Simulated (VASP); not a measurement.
These are r2SCAN meta-GGA, VASP's PBE PAW potentials (set 64) (plane waves; VASP) values and carry that method's errors.

A VASP calculation is set up with these files.

**INCAR**
```
SYSTEM = Si
PREC = Accurate
ENCUT = 400
EDIFF = 1E-6
NELM = 100
ALGO = Normal
LREAL = .FALSE.
LASPH = .TRUE.
ISMEAR = 0
SIGMA = 0.05
METAGGA = R2SCAN
LMIXTAU = .TRUE.
LWAVE = .FALSE.
LCHARG = .FALSE.
IBRION = 2
ISIF = 4
NSW = 60
EDIFFG = -0.01
```

File KPOINTS:
```
Regular mesh
0
gamma
  7 7 1
```

POSCAR:
```
Si
1
    3.8790687592     0.0000000151     0.0000000000
   -1.9395338621     3.3593718905     0.0000000000
    0.0000000000     0.0000000000    15.7214384085
Si
2
Direct
  0.0000000000   0.0000000000   0.5000000000
  0.6666670000   0.3333330000   0.5000000000
```

POTCAR, in this order: Si (PBE.64 set). Program: vasp_std.

What VASP printed:

OSZICAR:
```
       N       E                     dE             d eps       ncg     rms          rms(c)
DAV:   1     0.252485873784E+02    0.25249E+02   -0.20659E+03   128   0.516E+02
DAV:   2    -0.152512407871E+02   -0.40500E+02   -0.36741E+02   176   0.798E+01
DAV:   3    -0.174439041058E+02   -0.21927E+01   -0.21927E+01   200   0.268E+01
DAV:   4    -0.174605917815E+02   -0.16688E-01   -0.16688E-01   192   0.275E+00
DAV:   5    -0.174606511869E+02   -0.59405E-04   -0.59405E-04   224   0.200E-01    0.600E+00
DAV:   6    -0.170161247607E+02    0.44453E+00   -0.16597E-01   144   0.245E+00    0.405E+00
DAV:   7    -0.159437768986E+02    0.10723E+01   -0.16308E-01   168   0.300E+00    0.299E-01
DAV:   8    -0.165864827785E+02   -0.64271E+00   -0.18342E-01   144   0.289E+00    0.339E-01
DAV:   9    -0.165158731426E+02    0.70610E-01   -0.12048E-02   128   0.770E-01    0.225E-01
DAV:  10    -0.161646127392E+02    0.35126E+00   -0.44578E-02   136   0.171E+00    0.588E-02
DAV:  11    -0.161642421365E+02    0.37060E-03   -0.16984E-02   128   0.125E+00    0.573E-02
DAV:  12    -0.161335892546E+02    0.30653E-01   -0.12288E-02   128   0.118E+00    0.478E-02
DAV:  13    -0.160923478929E+02    0.41241E-01   -0.11918E-02   128   0.659E-01    0.735E-02
DAV:  14    -0.160857095305E+02    0.66384E-02   -0.47943E-04   136   0.181E-01    0.543E-02
DAV:  15    -0.160999521323E+02   -0.14243E-01   -0.14720E-03   160   0.332E-01    0.275E-02
DAV:  16    -0.161126787014E+02   -0.12727E-01   -0.37882E-03   144   0.572E-01    0.312E-02
DAV:  17    -0.161124572645E+02    0.22144E-03   -0.36726E-04   160   0.174E-01    0.222E-02
DAV:  18    -0.161172701942E+02   -0.48129E-02   -0.10632E-03   128   0.355E-01    0.124E-02
DAV:  19    -0.161222536668E+02   -0.49835E-02   -0.43967E-03   144   0.509E-01    0.182E-02
DAV:  20    -0.161209953845E+02    0.12583E-02   -0.46441E-04   136   0.289E-01    0.166E-02
DAV:  21    -0.161198859330E+02    0.11095E-02   -0.27197E-05   168   0.578E-02    0.160E-02
DAV:  22    -0.161206205276E+02   -0.73459E-03   -0.92856E-05   128   0.145E-01    0.207E-02
DAV:  23    -0.161208573484E+02   -0.23682E-03   -0.62045E-04   144   0.344E-01    0.165E-02
DAV:  24    -0.161194033604E+02    0.14540E-02   -0.44775E-04   128   0.289E-01    0.138E-02
DAV:  25    -0.161193993459E+02    0.40145E-05   -0.29606E-05   160   0.628E-02    0.133E-02
DAV:  26    -0.161193870437E+02    0.12302E-04   -0.21357E-06   192   0.178E-02    0.117E-02
DAV:  27    -0.161194878101E+02   -0.10077E-03   -0.90013E-05   144   0.134E-01    0.441E-03
DAV:  28    -0.161191262534E+02    0.36156E-03   -0.44141E-04   144   0.292E-01    0.569E-03
DAV:  29    -0.161192750180E+02   -0.14876E-03   -0.38507E-05   136   0.918E-02    0.557E-03
DAV:  30    -0.161193116405E+02   -0.36622E-04   -0.86795E-06   144   0.457E-02    0.545E-03
DAV:  31    -0.161193537798E+02   -0.42139E-04   -0.69707E-07   160   0.106E-02    0.541E-03
DAV:  32    -0.161193298729E+02    0.23907E-04   -0.10043E-06   144   0.149E-02    0.542E-03
DAV:  33    -0.161199744028E+02   -0.64453E-03   -0.10712E-04   128   0.129E-01    0.340E-03
DAV:  34    -0.161198825118E+02    0.91891E-04   -0.13133E-04   128   0.146E-01    0.234E-03
DAV:  35    -0.161198380344E+02    0.44477E-04   -0.71090E-06   176   0.306E-02    0.232E-03
DAV:  36    -0.161201559862E+02   -0.31795E-03   -0.59758E-05   128   0.874E-02    0.226E-03
DAV:  37    -0.161200753899E+02    0.80596E-04   -0.71132E-06   128   0.343E-02    0.224E-03
DAV:  38    -0.161200749790E+02    0.41093E-06   -0.24664E-06   144   0.203E-02
   1 F= -.16120075E+02 E0= -.16120075E+02  d E =-.161201E+02
```

### OUTCAR
```
------------------------ aborting loop because EDIFF is reached ----------------------------------------
  FORCE on cell =-STRESS in cart. coord.  units (eV):
  Direction    XX          YY          ZZ          XY          YZ          ZX
  --------------------------------------------------------------------------------------
  Total        0.0047659      0.0047659      0.0023996      0.0000000      0.0000000      0.0000000
  in kB        0.0372715      0.0372715      0.0187657      0.0000000      0.0000000      0.0000000
  external PRESSURE =       0.0311029 kB  Pullay stress =       0.0000000 kB
  volume of cell :      204.87
      direct lattice vectors                 reciprocal lattice vectors
     3.879068759  0.000000015  0.000000000     0.257793831  0.148837307  0.000000000
    -1.939533862  3.359371890  0.000000000    -0.000000001  0.297674693  0.000000000
     0.000000000  0.000000000 15.721438408     0.000000000  0.000000000  0.063607411
 POSITION                                       TOTAL-FORCE (eV/Angst)
 -----------------------------------------------------------------------------------
      0.00000      0.00000      7.86072         0.000000     -0.000000      0.000000
      1.93954      1.11979      7.86072        -0.000000      0.000000      0.000000
 -----------------------------------------------------------------------------------
    total drift:                               -0.000030      0.000017      0.000000
  FREE ENERGIE OF THE ION-ELECTRON SYSTEM (eV)
  ---------------------------------------------------
  free  energy   TOTEN  =       -16.1200749790 eV

  energy  without entropy=      -16.1200749790  energy(sigma->0) =      -16.12007498

 reached required accuracy - stopping structural energy minimisation
```
(Selected blocks of OUTCAR.)

The cell holds a wide vacuum, so values per volume refer to the whole cell.

The cell is a hypothetical, perfectly flat honeycomb sheet of silicon with vacuum. Symmetry keeps the atoms in the plane, so the vanishing forces don't show a stable minimum: free-standing silicene buckles.
